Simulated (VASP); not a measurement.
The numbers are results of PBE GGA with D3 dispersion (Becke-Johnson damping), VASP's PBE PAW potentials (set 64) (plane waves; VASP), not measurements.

Input for VASP

File POSCAR:
```
TiS2
1
    3.3545763489     0.0000000000     0.0000000000
   -1.6772881744     2.9051486917     0.0000000000
    0.0000000000     0.0000000000     5.5093080455
Ti S
1 2
Direct
  0.0000000000   0.0000000000   0.0000000000
  0.3333330000   0.6666670000   0.2500000000
  0.6666670000   0.3333330000   0.7500000000
```

KPOINTS:
```
Regular mesh
0
gamma
14 14 8
```

**INCAR**
```
! general
SYSTEM =TiS2
PREC   =Normal
ENCUT  =400
LREAL  =.FALSE.
LASPH  =.TRUE.

! electronic loop
EDIFF  =1E-5
NELM   =100
NELMIN =4
ALGO   =Fast
LMAXMIX=4

! smearing
ISMEAR =1
SIGMA  =0.1

! functional
GGA    =PE
IVDW   =12

! ions
IBRION =2
NSW    =20
ISIF   =2
EDIFFG =-0.03

! output
LWAVE  =.FALSE.
LCHARG =.FALSE.
```

POTCAR, in this order: Ti_sv S (PBE.64 set). Program: vasp_std.

**Question.** Estimate the energy per atom (σ→0), dispersion energy, band gap (on the k-mesh).

**Answer.** 
The energy per atom (σ→0) is -7.033 eV/atom and the dispersion energy is -1.237 eV. The band gap (on the k-mesh) comes out as none (metal, semimetal or under 0.01 eV).

### OSZICAR
```
...
RMM:   8    -0.198630588013E+02   -0.12410E-06   -0.45464E-05  5198   0.414E-02
   3 F= -.21099863E+02 E0= -.21099982E+02  d E =-.390872E-01
       N       E                     dE             d eps       ncg     rms          rms(c)
DAV:   1    -0.198633407224E+02   -0.28205E-03   -0.38822E-02  6968   0.933E-01    0.887E-02
RMM:   2    -0.198634239668E+02   -0.83244E-04   -0.10125E-03  5930   0.239E-01    0.599E-02
RMM:   3    -0.198634293262E+02   -0.53594E-05   -0.19474E-04  6287   0.121E-01    0.285E-02
RMM:   4    -0.198634307149E+02   -0.13887E-05   -0.46962E-05  5657   0.500E-02
   4 F= -.21100107E+02 E0= -.21100222E+02  d E =-.393316E-01
```

The compound is TiS2 in the 1T layered structure. This run relaxes the ions in a fixed cell. Symmetry was kept, so distortions that lower it aren't found.
